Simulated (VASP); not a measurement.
Here is the system:

```
CELL_PARAMETERS angstrom
      7.89216     0.00000     0.00000
      0.00000     7.89216     0.00000
      0.00000     0.00000    11.83823
ATOMIC_POSITIONS crystal
  Sr 0.99958 0.00348 0.99483
  Sr 0.00190 0.99895 0.33176
  Sr 0.00041 0.99870 0.67021
  Sr 0.99981 0.50118 0.99711
  Sr 0.00273 0.49843 0.33084
  Sr 0.00053 0.49621 0.66956
  Sr 0.50390 0.00386 0.99651
  Sr 0.50247 0.99866 0.33088
  Sr 0.50182 0.99894 0.66888
  Sr 0.50352 0.50129 0.99589
  Sr 0.50154 0.49577 0.67003
  Ti 0.26343 0.26548 0.15570
  Ti 0.25461 0.23009 0.49203
  Ti 0.25355 0.25100 0.82354
  Ti 0.26651 0.76507 0.15589
  Ti 0.26021 0.72776 0.49187
  Ti 0.25755 0.75118 0.82395
  Ti 0.76403 0.27106 0.15907
  Ti 0.76379 0.23271 0.49800
  Ti 0.75491 0.24840 0.83069
  Ti 0.76960 0.77368 0.15902
  Ti 0.76503 0.73050 0.49801
  Ti 0.75856 0.74869 0.82918
  O  0.23345 0.99792 0.17055
  O  0.99617 0.22918 0.16887
  O  0.24496 0.24508 0.00079
  O  0.23947 0.00100 0.50555
  O  0.99857 0.27420 0.50582
  O  0.24253 0.24413 0.33705
  O  0.24748 0.99740 0.83881
  O  0.99795 0.24997 0.83726
  O  0.24465 0.24879 0.66829
  O  0.22957 0.49471 0.16554
  O  0.99637 0.73214 0.16963
  O  0.24192 0.74792 0.00092
  O  0.23417 0.50987 0.50976
  O  0.99846 0.77506 0.50598
  O  0.23793 0.76109 0.34207
  O  0.24811 0.50142 0.83894
  O  0.99735 0.75046 0.83793
  O  0.24210 0.75091 0.66718
  O  0.73885 0.99492 0.16232
  O  0.49162 0.22866 0.16555
  O  0.74993 0.24639 0.00070
  O  0.74561 0.99729 0.50201
  O  0.49543 0.25918 0.50890
  O  0.75448 0.24299 0.33609
  O  0.74792 0.00068 0.83313
  O  0.49777 0.25103 0.83668
  O  0.75090 0.25291 0.66712
  O  0.74759 0.49555 0.16374
  O  0.49444 0.74575 0.16386
  O  0.74408 0.75161 0.00005
  O  0.74976 0.50307 0.50423
  O  0.49295 0.77580 0.50647
  O  0.75533 0.75640 0.33728
  O  0.74719 0.50054 0.83464
  O  0.49352 0.74944 0.83695
  O  0.74537 0.75289 0.66680
  Ba 0.50740 0.49412 0.33440
```
Cell charge -1.

Method: PBE GGA, VASP's PBE PAW potentials (set 64) (plane waves; VASP). Numerical set-up: PREC = Normal, LREAL = Auto, ISYM = 0, NELECT = 385.0, EDIFF = 1E-5, 400 eV cut-off, 1×1×1 Γ-centred mesh, Gaussian smearing of 0.050 eV, potentials Sr_sv Ti O Ba_sv. Starting moments (MAGMOM): 60*0.0167. The cell's moment is fixed (NUPDOWN = 1).

The cell is charged, with a uniform compensating background. The supercell is sampled at Γ alone, which is coarse: total energies, pressure, levels and relaxed positions can be off, energies of defects by several tenths of an eV.

The ions are relaxed. What does this cell relax into?

```
CELL_PARAMETERS angstrom
      7.89216     0.00000     0.00000
      0.00000     7.89216     0.00000
      0.00000     0.00000    11.83823
ATOMIC_POSITIONS crystal
  Sr 0.00633 0.00526 0.98534
  Sr 0.00594 0.99389 0.32327
  Sr 0.00274 0.99903 0.66334
  Sr 0.00641 0.50553 0.98595
  Sr 0.00648 0.49328 0.32351
  Sr 0.00351 0.49922 0.66143
  Sr 0.50657 0.00534 0.98604
  Sr 0.50773 0.99377 0.32373
  Sr 0.50302 0.99866 0.66165
  Sr 0.50627 0.50525 0.98564
  Sr 0.50287 0.49858 0.66176
  Ti 0.26026 0.25582 0.15491
  Ti 0.25875 0.23767 0.49123
  Ti 0.25298 0.25135 0.82162
  Ti 0.25964 0.75853 0.15478
  Ti 0.25898 0.74169 0.49079
  Ti 0.25323 0.75096 0.82155
  Ti 0.76193 0.25607 0.15499
  Ti 0.76230 0.23846 0.49128
  Ti 0.75294 0.25150 0.82164
  Ti 0.76238 0.75792 0.15480
  Ti 0.76242 0.74129 0.49130
  Ti 0.75249 0.75106 0.82153
  O  0.23493 0.99442 0.17395
  O  0.99514 0.23529 0.17511
  O  0.24732 0.24815 0.00295
  O  0.23381 0.00406 0.51077
  O  0.99507 0.26391 0.50963
  O  0.24174 0.24523 0.33746
  O  0.25089 0.00178 0.84185
  O  0.99986 0.25302 0.84247
  O  0.24532 0.25382 0.66800
  O  0.23466 0.49367 0.17330
  O  0.99523 0.73663 0.17629
  O  0.24451 0.74942 0.00290
  O  0.23579 0.50534 0.50812
  O  0.99493 0.76352 0.51130
  O  0.24137 0.75374 0.33714
  O  0.25094 0.50178 0.84299
  O  0.99990 0.75310 0.84038
  O  0.24911 0.75110 0.66792
  O  0.73933 0.99418 0.17536
  O  0.49453 0.23177 0.17426
  O  0.74731 0.24703 0.00302
  O  0.73814 0.00420 0.51106
  O  0.49365 0.25883 0.51015
  O  0.74988 0.24467 0.33737
  O  0.75046 0.00179 0.84164
  O  0.49986 0.25346 0.84207
  O  0.74674 0.25348 0.66802
  O  0.74205 0.49411 0.17284
  O  0.49463 0.74227 0.17293
  O  0.74997 0.75058 0.00275
  O  0.73849 0.50514 0.50975
  O  0.49357 0.76612 0.50703
  O  0.75008 0.75423 0.33769
  O  0.75052 0.50178 0.84337
  O  0.49991 0.75267 0.84385
  O  0.74283 0.75132 0.66792
  Ba 0.50277 0.49580 0.32963
```
Cell charge -1. The cell ends with 1.00 μB, on the first 30 sites 0.00 0.00 0.00 0.00 0.00 0.00 0.00 0.00 0.00 0.00 0.00 0.00 0.00 0.27 0.00 0.00 0.27 0.00 0.00 0.27 0.00 0.00 0.27 0.00 0.00 0.00 0.00 0.00 0.00 -0.02 μB.

How much energy does the relaxation gain?

The energy (σ→0) changes by -29.5 meV/atom, in 32 ionic steps. The atoms start scattered off their ideal sites, so this gain isn't the relaxation energy of the defect alone. The host also ends polar: in all three layers Ti sits shifted along −c against its O neighbours. Real SrTiO3 isn't polar in bulk, and with Γ alone the shift itself, not only its size, can be an artefact. So can the gathering of the extra electron in one layer.

The cell is a supercell with a defect, built from SrTiO3 (cubic perovskite, the ideal cubic form; the compound is cubic at room temperature and distorts at low temperature): Ba_Sr, charge -1. Ba and Sr have the same valence, so the extra electron isn't held by a level of the defect: it goes into the host's Ti 3d conduction states, here spread over the four Ti of one layer that doesn't border the Ba.
